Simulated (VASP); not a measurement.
A convergence study with VASP on Rh (fcc): one setting is varied, all else stays as given below, so the limit is that of these other settings. Each run relaxes cell and ions; the cell shown is the tightest run's result. The basis is that of the starting cell, so low cut-offs carry a Pulay error.

```
CELL_PARAMETERS angstrom
      0.00000     1.91525     1.91525
      1.91525     0.00000     1.91525
      1.91525     1.91525     0.00000
ATOMIC_POSITIONS crystal
  Rh 0.00000 0.00000 0.00000
```

Method: PBE GGA, VASP's PBE PAW potentials (set 64) (plane waves; VASP). The tightest run used: 700 eV cut-off, 14×14×14 Γ-centred mesh, first-order Methfessel-Paxton smearing of 0.10 eV, potentials Rh_pv.

The reference is ENCUT = 700, which took about 40 core-seconds. The timings are rough (shared machines, no repeats); factors under 2 mean little.

Problem. Of the settings ENCUT = 250; ENCUT = 300; ENCUT = 350; ENCUT = 400; ENCUT = 450; ENCUT = 500; ENCUT = 550; ENCUT = 600; ENCUT = 650; ENCUT = 700, which is the lowest that keeps the difference from the reference in relaxed volume (Å³/atom) within 0.1 from there on, and what does it cost?

Solution. ENCUT = 400; its cost over the reference is within a factor of 2.
| setting | difference in relaxed volume (Å³/atom) | cost over the reference |
|---|---|---|
| ENCUT = 250 | 0.424 | about 1/3 |
| ENCUT = 300 | 0.017 | about 1/2 |
| ENCUT = 350 | 0.113 | about 1/3 |
| ENCUT = 400 | 0.078 | within a factor of 2 |
| ENCUT = 450 | 0.016 | within a factor of 2 |
| ENCUT = 500 | 0.002 | within a factor of 2 |
| ENCUT = 550 | 0.006 | within a factor of 2 |
| ENCUT = 600 | 0.010 | within a factor of 2 |
| ENCUT = 650 | 0.005 | within a factor of 2 |
| ENCUT = 700 | 0.000 | reference |

The compound is Rh in the fcc structure.
